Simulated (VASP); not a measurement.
# LuSe (Pm-3m) in VASP: further runs

The runs below take LuSe through single point, with PBE.

Everything below comes from runs of VASP 6.6.1. Logs are shortened: lines on timing, memory, paths and dates and some standing lists are left out, and cuts for length are marked.

### 1 The cell of the first run

The structure is cubic, space group Pm-3m (No. 221). Conventional cell: a = 3.489 Å, b = 3.489 Å, c = 3.489 Å, α = 90.00°, β = 90.00°, γ = 90.00°. Lu (site symmetry m-3m) has 8 Se at 3.02 Å and 6 Lu at 3.49 Å within 4.0 Å. Within 4.0 Å of Se (site symmetry m-3m) lie 8 Lu at 3.02 Å and 6 Se at 3.49 Å.

### 2 Single point, PBE

Contents of INCAR:

```
SYSTEM = LuSe
PREC = Accurate
ENCUT = 600
EDIFF = 1E-6
ISMEAR = 0
SIGMA = 0.05
LREAL = .FALSE.
LASPH = .TRUE.
NELM = 120
ALGO = Normal
ISIF = 2
LWAVE = .FALSE.
LCHARG = .FALSE.
GGA = PE
NBANDS = 22
GGA_COMPAT = .FALSE.
```

Contents of KPOINTS:

```
Automatic mesh
0
G
  10 10 10
  0 0 0
```

Contents of POSCAR:

```
LuSe
1.0
    3.4893300141      0.0000000000      0.0000000000
    0.0000000000      3.4893300141      0.0000000000
    0.0000000000      0.0000000000      3.4893300141
Lu Se
1 1
Direct
    0.0000000000      0.0000000000      0.0000000000
    0.5000000000      0.5000000000      0.5000000000
```

Potentials or basis: VASP PAW PBE potentials, release 64 (Lu, Se).

Run with:

```bash
$ cat potpaw_PBE.64/Lu/POTCAR potpaw_PBE.64/Se/POTCAR > POTCAR
$ mpirun -np 1 vasp_std > vasp.out
```

OUTCAR:

```text
SYSTEM = LuSe
   PREC = Accurate
   ENCUT = 600
   EDIFF = 1E-6
   ISMEAR = 0
   LREAL = .FALSE.
   LASPH = .TRUE.
   NELM = 120
   ISIF = 2
   GGA = PE

 ion  position               nearest neighbor table
   1  0.000  0.000  0.000-   2 3.02   2 3.02   2 3.02   2 3.02   2 3.02   2 3.02   2 3.02   2 3.02

   2  0.500  0.500  0.500-   1 3.02   1 3.02   1 3.02   1 3.02   1 3.02   1 3.02   1 3.02   1 3.02

  LATTYP: Found a simple cubic cell.
 ALAT       =     3.4893300141

  Lattice vectors:

 A1 = (   3.4893300141,   0.0000000000,   0.0000000000)
 A2 = (   0.0000000000,   3.4893300141,   0.0000000000)
 A3 = (   0.0000000000,   0.0000000000,   3.4893300141)

Analysis of symmetry for initial positions (statically):
=====================================================================
 Subroutine PRICEL returns:
 Original cell was already a primitive cell.

 Routine SETGRP: Setting up the symmetry group for a
 simple cubic supercell.

 Subroutine GETGRP returns: Found 48 space group operations
 (whereof 48 operations were pure point group operations)
 out of a pool of 48 trial point group operations.

The static configuration has the point symmetry O_h .

Analysis of symmetry for dynamics (positions and initial velocities):
=====================================================================
 Subroutine PRICEL returns:
 Original cell was already a primitive cell.

 Routine SETGRP: Setting up the symmetry group for a
 simple cubic supercell.

 Subroutine GETGRP returns: Found 48 space group operations
 (whereof 48 operations were pure point group operations)
 out of a pool of 48 trial point group operations.

The dynamic configuration has the point symmetry O_h .

 Subroutine INISYM returns: Found 48 space group operations
 (whereof 48 operations are pure point group operations),
 and found     1 'primitive' translations

----------------------------------------------------------------------------------------

                                     Primitive cell

  volume of cell :      42.4841

  direct lattice vectors                    reciprocal lattice vectors
     3.489330014  0.000000000  0.000000000     0.286587968  0.000000000  0.000000000
     0.000000000  3.489330014  0.000000000     0.000000000  0.286587968  0.000000000
     0.000000000  0.000000000  3.489330014     0.000000000  0.000000000  0.286587968

  length of vectors
     3.489330014  3.489330014  3.489330014     0.286587968  0.286587968  0.286587968

  position of ions in fractional coordinates (direct lattice)
     0.000000000  0.000000000  0.000000000
     0.500000000  0.500000000  0.500000000

  ion indices of the primitive-cell ions
   primitive index   ion index
                 1           1
                 2           2

----------------------------------------------------------------------------------------

 KPOINTS: Automatic mesh

Automatic generation of k-mesh.
 Grid dimensions read from file:
 generate k-points for:   10   10   10

 Generating k-lattice:

  Cartesian coordinates                     Fractional coordinates (reciprocal lattice)
     0.028658797  0.000000000  0.000000000     0.100000000  0.000000000  0.000000000
     0.000000000  0.028658797  0.000000000     0.000000000  0.100000000  0.000000000
     0.000000000  0.000000000  0.028658797     0.000000000  0.000000000  0.100000000

  Length of vectors
     0.028658797  0.028658797  0.028658797

  Shift w.r.t. Gamma in fractional coordinates (k-lattice)
     0.000000000  0.000000000  0.000000000

 Subroutine IBZKPT returns following result:
 ===========================================

 Found     56 irreducible k-points:

 Following reciprocal coordinates:
            Coordinates               Weight
  0.000000  0.000000  0.000000      1.000000
  0.100000  0.000000  0.000000      6.000000
  0.200000  0.000000  0.000000      6.000000
  0.300000  0.000000  0.000000      6.000000
  0.400000  0.000000  0.000000      6.000000
  0.500000  0.000000  0.000000      3.000000
[... 16 lines left out ...]
  0.200000  0.100000  0.100000     24.000000
  0.300000  0.100000  0.100000     24.000000
 [... further k-points ...]
   k-points           NKPTS =     56   k-points in BZ     NKDIM =     56   number of bands    NBANDS=     22
   number of dos      NEDOS =    301   number of ions     NIONS =      2
   total plane-waves  NPLWV =  21952
   dimension x,y,z NGX =    28 NGY =   28 NGZ =   28
   dimension x,y,z NGXF=    56 NGYF=   56 NGZF=   56
   ions per type =               1   1
   NGX,Y,Z   is equivalent  to a cutoff of  13.34, 13.34, 13.34 a.u.
   NGXF,Y,Z  is equivalent  to a cutoff of  26.68, 26.68, 26.68 a.u.
 SYSTEM =  LuSe
   PREC   = accura    normal or accurate (medium, high low for compatibility)
   ISTART =      0    job   : 0-new  1-cont  2-samecut
   ICHARG =      2    charge: 1-file 2-atom 10-const
   ISPIN  =      1    spin polarized calculation?
   LNONCOLLINEAR =      F non collinear calculations
   LSORBIT =      F    spin-orbit coupling
   LASPH  =      T    aspherical Exc in radial PAW
   ENCUT  =  600.0 eV  44.10 Ry    6.64 a.u.   6.97  6.97  6.97*2*pi/ulx,y,z
   NELM   =    120;   NELMIN=  2; NELMDL= -5     # of ELM steps
   EDIFF  = 0.1E-05   stopping-criterion for ELM
   LREAL  =      F    real-space projection
[... 7 lines left out ...]
   TEBEG  =    0.0;   TEEND  =   0.0 temperature during run
   PSTRESS=    0.0 pullay stress
   NELECT =      31.0000    total number of electrons
   NUPDOWN=      -1.0000    fix difference up-down
   EMIN   =  10.00;   EMAX   =-10.00  energy-range for DOS
   EFERMI =   0.00;   METHOD = LEGACY
   ISMEAR =     0;   SIGMA  =   0.05  broadening in eV -4-tet -1-fermi 0-gaus
   EFERMI_NEDOS =   21; number of points for ismear=-14 and -15
   IALGO  =     38    algorithm
   IMIX   =      4    mixing-type and parameters
     AMIX     =   0.40;   BMIX     =  1.00
     AMIX_MAG =   1.60;   BMIX_MAG =  1.00
  volume/ion in A,a.u.               =      21.24       143.35
  Fermi-wavevector in a.u.,A,eV,Ry     =   1.473850  2.785173 29.555044  2.172234
  Thomas-Fermi vector in A             =   2.588693
   LORBIT       =      0    0 simple, 1 ext, 2 COOP (PROOUT), +10 PAW based schemes
   GGA     = PE    functional components
   LHFCALC =     F    Hartree Fock is set to
   AEXX    =    0.0000 exact exchange contribution
   IVDW    =     0    specifies the selected vdW correction
   LEPSILON=     F    determine dielectric tensor
   LRPA    =     F    only Hartree local field effects (RPA)
 non-spin polarized calculation
 Gauss-broadening in eV      SIGMA  =   0.05
  energy-cutoff  :      600.00
  volume of cell :       42.48
 maximum number of plane-waves:      1452
 NGX is ok and might be reduce to    28
   NGX = 13   NGY = 13   NGZ = 13

 number of electron      30.9999989 magnetization

 Free energy of the ion-electron system (eV)
  ---------------------------------------------------
  ext. energy  EPLUGINS =         0.00000000
  ---------------------------------------------------
  free energy    TOTEN  =       -10.59678904 eV

  energy without entropy =      -10.59424915  energy(sigma->0) =      -10.59551909

 E-fermi :   5.4784     XC(G=0): -11.3055

 val. band max:        5.4754895532   @ k =   0.4000   0.2000   0.0000
 cond. band min:       5.4979292215   @ k =   0.4000   0.1000   0.1000
 fundamental gap:      0.0224396683
 Fermi energy:         5.4783695096

 k-point     1 :       0.0000    0.0000    0.0000
  band No.  band energies     occupation
      1     -51.3939      2.00000
      2     -21.9831      2.00000
      3     -21.9831      2.00000
      4     -21.9831      2.00000
      5      -9.6377      2.00000
      6      -0.1420      2.00000
[... 14 lines left out ...]
     21       9.3947      0.00000
     22      15.0597      0.00000

 k-point     2 :       0.1000    0.0000    0.0000
  band No.  band energies     occupation
      1     -51.3930      2.00000
      2     -22.0105      2.00000
      3     -21.9806      2.00000
      4     -21.9806      2.00000
      5      -9.5466      2.00000
      6      -0.1545      2.00000
[... 14 lines left out ...]
     21       9.4677      0.00000
     22      14.3615      0.00000

 k-point     3 :       0.2000    0.0000    0.0000
  band No.  band energies     occupation
      1     -51.3908      2.00000
      2     -22.0813      2.00000
      3     -21.9740      2.00000
      4     -21.9740      2.00000
      5      -9.2943      2.00000
      6      -0.2125      2.00000
[... 14 lines left out ...]
     21       9.7032      0.00000
     22      13.0379      0.00000

 k-point     4 :       0.3000    0.0000    0.0000
  band No.  band energies     occupation
      1     -51.3880      2.00000
      2     -22.1671      2.00000
      3     -21.9659      2.00000
      4     -21.9659      2.00000
      5      -8.9467      2.00000
      6      -0.7516      2.00000
[... 14 lines left out ...]
     21      10.1197      0.00000
     22      11.7705      0.00000

 k-point     5 :       0.4000    0.0000    0.0000
  band No.  band energies     occupation
      1     -51.3858      2.00000
      2     -22.2353      2.00000
      3     -21.9593      2.00000
      4     -21.9593      2.00000
      5      -8.6246      2.00000
      6      -1.6015      2.00000
[... 417 lines left out ...]
 k-point    22 :       0.1000    0.1000    0.1000
  band No.  band energies     occupation
      1     -51.3913      2.00000
      2     -22.0102      2.00000
      3     -22.0025      2.00000
      4     -22.0025      2.00000
      5      -9.3774      2.00000
      6      -0.1571      2.00000
[... 14 lines left out ...]
     21      10.3653      0.00000
     22      14.6211      0.00000

 k-point    23 :       0.2000    0.1000    0.1000
  band No.  band energies     occupation
      1     -51.3891      2.00000
      2     -22.0750      2.00000
      3     -21.9998      2.00000
      4     -21.9956      2.00000
      5      -9.1497      2.00000
      6      -0.2001      2.00000
[... 14 lines left out ...]
     21      10.8340      0.00000
     22      13.5969      0.00000

 k-point    24 :       0.3000    0.1000    0.1000
  band No.  band energies     occupation
      1     -51.3864      2.00000
      2     -22.1592      2.00000
      3     -21.9909      2.00000
      4     -21.9871      2.00000
      5      -8.8393      2.00000
      6      -0.5886      2.00000
[... 14 lines left out ...]
     21      10.9074      0.00000
     22      12.5419      0.00000

 [... further k-points ...]

------------------------ aborting loop because EDIFF is reached ----------------------------------------

  FORCE on cell =-STRESS in cart. coord.  units (eV):
  Direction    XX          YY          ZZ          XY          YZ          ZX
  --------------------------------------------------------------------------------------
  -------------------------------------------------------------------------------------
  Total        0.0634633      0.0634633      0.0634633      0.0000000      0.0000000      0.0000000
  in kB        2.3933550      2.3933550      2.3933550      0.0000000      0.0000000      0.0000000
  external PRESSURE =       2.3933550 kB  Pullay stress =       0.0000000 kB

 VOLUME and BASIS-vectors are now :
 -----------------------------------------------------------------------------
  energy-cutoff  :      600.00
  volume of cell :       42.48
      direct lattice vectors                 reciprocal lattice vectors
     3.489330014  0.000000000  0.000000000     0.286587968  0.000000000  0.000000000
     0.000000000  3.489330014  0.000000000     0.000000000  0.286587968  0.000000000
     0.000000000  0.000000000  3.489330014     0.000000000  0.000000000  0.286587968

 POSITION                                       TOTAL-FORCE (eV/Angst)
 -----------------------------------------------------------------------------------
      0.00000      0.00000      0.00000         0.000000      0.000000      0.000000
      1.74467      1.74467      1.74467         0.000000      0.000000      0.000000
 -----------------------------------------------------------------------------------
    total drift:                               -0.000000     -0.000000     -0.000000

  FREE ENERGIE OF THE ION-ELECTRON SYSTEM (eV)
  ---------------------------------------------------
  free  energy   TOTEN  =       -10.5967890392 eV

  energy  without entropy=      -10.5942491496  energy(sigma->0) =      -10.59551909
```

It took 73 s on 1 thread of Intel Xeon 8481C, shared host; peak memory 0.22 GiB.

What came out:

```
Free energy            : -10.5968 eV
Pressure               : 0.2 GPa
Band gap on the k mesh : zero (an odd number of electrons rules out a gap without spin polarisation)
```

Caveat: spin-orbit coupling is left out, which moves the levels of the heavy elements; an odd number of electrons without spin polarisation forces a metal; a magnetic or distorted state may lie lower.

(Part 1 of 2 ends here.)

The gap in the log of VASP goes by the Fermi energy; the results here count the filled bands.